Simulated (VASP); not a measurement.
# GeTe2Pb (alpha-NaFeO2 type (invented)) (R-3m) in VASP: further runs

The runs below take GeTe2Pb (alpha-NaFeO2 type (invented)) through single point, relaxation of the atoms, with PBE.

All numbers are computed with VASP 6.6.1; they aren't measurements. Logs are shortened: lines on timing, memory, paths and dates and some standing lists are left out, and cuts for length are marked.

### Step 1. The cell of the first run

It takes space group R-3m (No. 166, trigonal). Conventional cell: a = 4.452 Å, b = 4.452 Å, c = 22.093 Å, α = 90.00°, β = 90.00°, γ = 120.00°. Ge (site symmetry -3m) has 6 Te at 3.05 Å within 4.0 Å. Within 4.5 Å of Pb (site symmetry -3m) lie 6 Te at 3.28 Å and 6 Pb at 4.45 Å and 6 Ge at 4.49 Å. Te (site symmetry 3m) has 3 Ge at 3.05 Å and 3 Pb at 3.28 Å within 4.0 Å.

### Step 2. Single point, PBE (strain hydro of +0.005, then relaxed in part)

Contents of INCAR:

```
SYSTEM = GeTe2Pb
PREC = Accurate
ENCUT = 520
EDIFF = 1E-6
ISMEAR = 0
SIGMA = 0.01
LREAL = .FALSE.
LASPH = .TRUE.
NELM = 80
ALGO = Normal
ISIF = 2
LWAVE = .FALSE.
LCHARG = .TRUE.
GGA = PE
LELF = .TRUE.
LVHAR = .TRUE.
NBANDS = 28
```

Contents of KPOINTS:

```
Automatic mesh
0
G
  6 6 6
  0 0 0
```

Contents of POSCAR:

```
GeTe2Pb
1.0
    2.2260288790      1.2851983725      7.3643699751
   -2.2260288790      1.2851983725      7.3643699751
    0.0000000000     -2.5703967450      7.3643699751
Ge Pb Te
1 1 2
Direct
    1.0000000000      0.0000000000      0.0000000000
    0.5000000000      0.5000000000      0.5000000000
    0.2588349205      0.2588349205      0.2588349205
    0.7411650795      0.7411650795      0.7411650795
```

Potentials or basis: VASP PAW PBE potentials, release 64 (Ge_d, Pb_d, Te).

Command:

```
$ cat potpaw_PBE.64/Ge_d/POTCAR potpaw_PBE.64/Pb_d/POTCAR potpaw_PBE.64/Te/POTCAR > POTCAR
$ mpirun -np 1 vasp_std > vasp.out
```

OUTCAR:

```text
SYSTEM = GeTe2Pb
   PREC = Accurate
   ENCUT = 520
   EDIFF = 1E-6
   ISMEAR = 0
   LREAL = .FALSE.
   LASPH = .TRUE.
   NELM = 80
   ISIF = 2
   GGA = PE

 ion  position               nearest neighbor table
   1  0.000  0.000  0.000-   4 3.05   3 3.05   4 3.05   4 3.05   3 3.05   3 3.05
   2  0.500  0.500  0.500-   3 3.28   4 3.28   3 3.28   3 3.28   4 3.28   4 3.28
   3  0.259  0.259  0.259-   1 3.05   1 3.05   1 3.05   2 3.28   2 3.28   2 3.28
   4  0.741  0.741  0.741-   1 3.05   1 3.05   1 3.05   2 3.28   2 3.28   2 3.28

  LATTYP: Found a trigonal (rhomboedric) cell.
 ALAT       =     7.8000567022
 COS(alpha) =     0.8371093844

  Lattice vectors:

 A1 = (   2.2260288790,   1.2851983725,   7.3643699751)
 A2 = (  -2.2260288790,   1.2851983725,   7.3643699751)
 A3 = (   0.0000000000,  -2.5703967450,   7.3643699751)

Analysis of symmetry for initial positions (statically):
=====================================================================
 Subroutine PRICEL returns:
 Original cell was already a primitive cell.

 Routine SETGRP: Setting up the symmetry group for a
 trigonal (rhombohedral) supercell.

 Subroutine GETGRP returns: Found 12 space group operations
 (whereof 12 operations were pure point group operations)
 out of a pool of 12 trial point group operations.

The static configuration has the point symmetry D_3d.

Analysis of symmetry for dynamics (positions and initial velocities):
=====================================================================
 Subroutine PRICEL returns:
 Original cell was already a primitive cell.

 Routine SETGRP: Setting up the symmetry group for a
 trigonal (rhombohedral) supercell.

 Subroutine GETGRP returns: Found 12 space group operations
 (whereof 12 operations were pure point group operations)
 out of a pool of 12 trial point group operations.

The dynamic configuration has the point symmetry D_3d.

 Subroutine INISYM returns: Found 12 space group operations
 (whereof 12 operations are pure point group operations),
 and found     1 'primitive' translations

----------------------------------------------------------------------------------------

                                     Primitive cell

  volume of cell :     126.4119

  direct lattice vectors                    reciprocal lattice vectors
     2.226028879  1.285198373  7.364369975     0.224615235  0.129681666  0.045262980
    -2.226028879  1.285198373  7.364369975    -0.224615235  0.129681666  0.045262980
     0.000000000 -2.570396745  7.364369975     0.000000000 -0.259363333  0.045262980

  length of vectors
     7.800056702  7.800056702  7.800056702     0.263283262  0.263283262  0.263283262

  position of ions in fractional coordinates (direct lattice)
     0.000000000  0.000000000  0.000000000
     0.500000000  0.500000000  0.500000000
     0.258834921  0.258834921  0.258834921
     0.741165079  0.741165079  0.741165079

  ion indices of the primitive-cell ions
   primitive index   ion index
                 1           1
                 2           2
                 3           3
                 4           4

----------------------------------------------------------------------------------------

 KPOINTS: Automatic mesh

Automatic generation of k-mesh.
 Grid dimensions read from file:
 generate k-points for:    6    6    6

 Generating k-lattice:

  Cartesian coordinates                     Fractional coordinates (reciprocal lattice)
     0.037435873  0.021613611  0.007543830     0.166666667 -0.000000000 -0.000000000
    -0.037435873  0.021613611  0.007543830    -0.000000000  0.166666667 -0.000000000
     0.000000000 -0.043227222  0.007543830    -0.000000000 -0.000000000  0.166666667

  Length of vectors
     0.043880544  0.043880544  0.043880544

  Shift w.r.t. Gamma in fractional coordinates (k-lattice)
     0.000000000  0.000000000  0.000000000

 Subroutine IBZKPT returns following result:
 ===========================================

 Found     32 irreducible k-points:

 Following reciprocal coordinates:
            Coordinates               Weight
  0.000000  0.000000  0.000000      1.000000
  0.166667  0.000000 -0.000000      6.000000
  0.333333  0.000000  0.000000      6.000000
  0.500000 -0.000000  0.000000      3.000000
  0.166667  0.166667 -0.000000      6.000000
  0.333333  0.166667  0.000000     12.000000
[... 16 lines left out ...]
  0.500000  0.500000  0.166667      6.000000
 -0.333333  0.500000  0.166667     12.000000
 [... further k-points ...]
   k-points           NKPTS =     32   k-points in BZ     NKDIM =     32   number of bands    NBANDS=     28
   number of dos      NEDOS =    301   number of ions     NIONS =      4
   total plane-waves  NPLWV = 216000
   dimension x,y,z NGX =    60 NGY =   60 NGZ =   60
   dimension x,y,z NGXF=   120 NGYF=  120 NGZF=  120
   ions per type =               1   1   2
   NGX,Y,Z   is equivalent  to a cutoff of  12.79, 12.79, 12.79 a.u.
   NGXF,Y,Z  is equivalent  to a cutoff of  25.58, 25.58, 25.58 a.u.
 SYSTEM =  GeTe2Pb
   PREC   = accura    normal or accurate (medium, high low for compatibility)
   ISTART =      0    job   : 0-new  1-cont  2-samecut
   ICHARG =      2    charge: 1-file 2-atom 10-const
   ISPIN  =      1    spin polarized calculation?
   LNONCOLLINEAR =      F non collinear calculations
   LSORBIT =      F    spin-orbit coupling
   LASPH  =      T    aspherical Exc in radial PAW
   ENCUT  =  520.0 eV  38.22 Ry    6.18 a.u.  14.50 14.50 14.50*2*pi/ulx,y,z
   NELM   =     80;   NELMIN=  2; NELMDL= -5     # of ELM steps
   EDIFF  = 0.1E-05   stopping-criterion for ELM
   LREAL  =      F    real-space projection
   EDIFFG = 0.1E-04   stopping-criterion for IOM
   NSW    =      0    number of steps for IOM
   IBRION =     -1    ionic relax: 0-MD 1-quasi-New 2-CG
   NFREE  =      0    steps in history (QN), initial steepest desc. (CG)
   ISIF   =      2    stress and relaxation
   ISYM   =      2    0-nonsym 1-usesym 2-fastsym
   POTIM  = 0.5000    time-step for ionic-motion
   TEBEG  =    0.0;   TEEND  =   0.0 temperature during run
   PSTRESS=    0.0 pullay stress
   NELECT =      40.0000    total number of electrons
   NUPDOWN=      -1.0000    fix difference up-down
   EMIN   =  10.00;   EMAX   =-10.00  energy-range for DOS
   EFERMI =   0.00;   METHOD = LEGACY
   ISMEAR =     0;   SIGMA  =   0.01  broadening in eV -4-tet -1-fermi 0-gaus
   EFERMI_NEDOS =   21; number of points for ismear=-14 and -15
   IALGO  =     38    algorithm
   IMIX   =      4    mixing-type and parameters
     AMIX     =   0.40;   BMIX     =  1.00
     AMIX_MAG =   1.60;   BMIX_MAG =  1.00
  volume/ion in A,a.u.               =      31.60       213.27
  Fermi-wavevector in a.u.,A,eV,Ry     =   1.115575  2.108132 16.932563  1.244508
  Thomas-Fermi vector in A             =   2.252181
   LORBIT       =      0    0 simple, 1 ext, 2 COOP (PROOUT), +10 PAW based schemes
   GGA     = PE    functional components
   LHFCALC =     F    Hartree Fock is set to
   AEXX    =    0.0000 exact exchange contribution
   IVDW    =     0    specifies the selected vdW correction
   LEPSILON=     F    determine dielectric tensor
   LRPA    =     F    only Hartree local field effects (RPA)
 non-spin polarized calculation
 Gauss-broadening in eV      SIGMA  =   0.01
  energy-cutoff  :      520.00
  volume of cell :      126.41
 maximum number of plane-waves:      3423
 NGX is ok and might be reduce to    60
   NGX = 29   NGY = 29   NGZ = 29

 number of electron      40.0000003 magnetization

 Free energy of the ion-electron system (eV)
  ---------------------------------------------------
  ext. energy  EPLUGINS =         0.00000000
  ---------------------------------------------------
  free energy    TOTEN  =       -15.25670964 eV

  energy without entropy =      -15.25670964  energy(sigma->0) =      -15.25670964

 E-fermi :   5.3315     XC(G=0):  -9.3545

 val. band max:        5.2103100439   @ k =   0.0000   0.0000   0.0000
 cond. band min:       5.9043974675   @ k =   0.5000   0.5000   0.0000
 fundamental gap:      0.6940874236
 Fermi energy:         5.3315220171

 k-point     1 :       0.0000    0.0000    0.0000
  band No.  band energies     occupation
      1     -19.3790      2.00000
      2     -19.3790      2.00000
      3     -19.3759      2.00000
      4     -19.3750      2.00000
      5     -19.3750      2.00000
      6     -11.5764      2.00000
[... 20 lines left out ...]
     27      10.9971      0.00000
     28      11.0589      0.00000

 k-point     2 :       0.1667    0.0000   -0.0000
  band No.  band energies     occupation
      1     -19.3794      2.00000
      2     -19.3789      2.00000
      3     -19.3757      2.00000
      4     -19.3750      2.00000
      5     -19.3748      2.00000
      6     -11.5811      2.00000
[... 20 lines left out ...]
     27      10.4084      0.00000
     28      11.8209      0.00000

 k-point     3 :       0.3333    0.0000    0.0000
  band No.  band energies     occupation
      1     -19.3801      2.00000
      2     -19.3787      2.00000
      3     -19.3755      2.00000
      4     -19.3748      2.00000
      5     -19.3744      2.00000
      6     -11.5934      2.00000
[... 20 lines left out ...]
     27      10.8297      0.00000
     28      11.2747      0.00000

 k-point     4 :       0.5000   -0.0000    0.0000
  band No.  band energies     occupation
      1     -19.3805      2.00000
      2     -19.3786      2.00000
      3     -19.3756      2.00000
      4     -19.3746      2.00000
      5     -19.3741      2.00000
      6     -11.6002      2.00000
[... 578 lines left out ...]
     27      11.2927      0.00000
     28      12.0846      0.00000

 k-point    23 :       0.5000    0.5000    0.1667
  band No.  band energies     occupation
      1     -19.3801      2.00000
      2     -19.3787      2.00000
      3     -19.3755      2.00000
      4     -19.3748      2.00000
      5     -19.3744      2.00000
      6     -11.5934      2.00000
[... 20 lines left out ...]
     27      10.1042      0.00000
     28      12.2741      0.00000

 k-point    24 :      -0.3333    0.5000    0.1667
  band No.  band energies     occupation
      1     -19.3802      2.00000
      2     -19.3789      2.00000
      3     -19.3753      2.00000
      4     -19.3748      2.00000
      5     -19.3743      2.00000
      6     -11.5931      2.00000
[... 20 lines left out ...]
     27      10.6181      0.00000
     28      11.9668      0.00000

 [... further k-points ...]

------------------------ aborting loop because EDIFF is reached ----------------------------------------

  FORCE on cell =-STRESS in cart. coord.  units (eV):
  Direction    XX          YY          ZZ          XY          YZ          ZX
  --------------------------------------------------------------------------------------
  -------------------------------------------------------------------------------------
  Total       -0.5271905     -0.5271905     -0.5481286      0.0000000     -0.0000000      0.0000000
  in kB       -6.6817513     -6.6817513     -6.9471273      0.0000000     -0.0000000      0.0000000
  external PRESSURE =      -6.7702100 kB  Pullay stress =       0.0000000 kB

 VOLUME and BASIS-vectors are now :
 -----------------------------------------------------------------------------
  energy-cutoff  :      520.00
  volume of cell :      126.41
      direct lattice vectors                 reciprocal lattice vectors
     2.226028879  1.285198373  7.364369975     0.224615235  0.129681666  0.045262980
    -2.226028879  1.285198373  7.364369975    -0.224615235  0.129681666  0.045262980
     0.000000000 -2.570396745  7.364369975     0.000000000 -0.259363333  0.045262980

 POSITION                                       TOTAL-FORCE (eV/Angst)
 -----------------------------------------------------------------------------------
      0.00000      0.00000      0.00000         0.000000      0.000000      0.000000
      0.00000      0.00000     11.04655        -0.000000      0.000000      0.000000
      0.00000      0.00000      5.71847         0.000000      0.000000     -0.000542
      0.00000      0.00000     16.37464         0.000000     -0.000000      0.000542
 -----------------------------------------------------------------------------------
    total drift:                                0.000000      0.000000      0.000000

  FREE ENERGIE OF THE ION-ELECTRON SYSTEM (eV)
  ---------------------------------------------------
  free  energy   TOTEN  =       -15.2567096379 eV

  energy  without entropy=      -15.2567096379  energy(sigma->0) =      -15.25670964
```

Run time: 3.4 min. Hardware: 1 thread of Intel Xeon Platinum 8488C (Sapphire Rapids), shared host; peak memory 0.51 GiB.

What came out:

```yaml
Free_energy: -15.2567 eV
Pressure: -0.7 GPa
Band_gap_on_the_k_mesh: 0.69 eV (least direct gap 0.71 eV)
```

Levels at points of the mesh, in eV from the valence-band top:
| k point | band 18 | band 19 | band 20 | band 21 | band 22 | band 23 |
| --- | --- | --- | --- | --- | --- | --- |
| (0.00, 0.00, 0.00) | -0.87 | -0.87 | 0.00 | 0.77 | 1.12 | 1.12 |
| (0.50, 0.00, 0.00) | -1.96 | -1.84 | -1.80 | 3.14 | 3.21 | 3.22 |
| (0.50, 0.50, 0.00) | -0.85 | -0.81 | -0.02 | 0.69 | 1.00 | 1.09 |
| (0.50, 0.50, 0.50) | -1.08 | -1.00 | -0.18 | 1.77 | 2.06 | 2.06 |

Caveat: the cell differs from its parent crystal (strain hydro of +0.005, then relaxed in part); spin-orbit coupling is left out, which moves the levels of the heavy elements. A k mesh can miss the band edges.

(Part 1 of 2 ends here.)
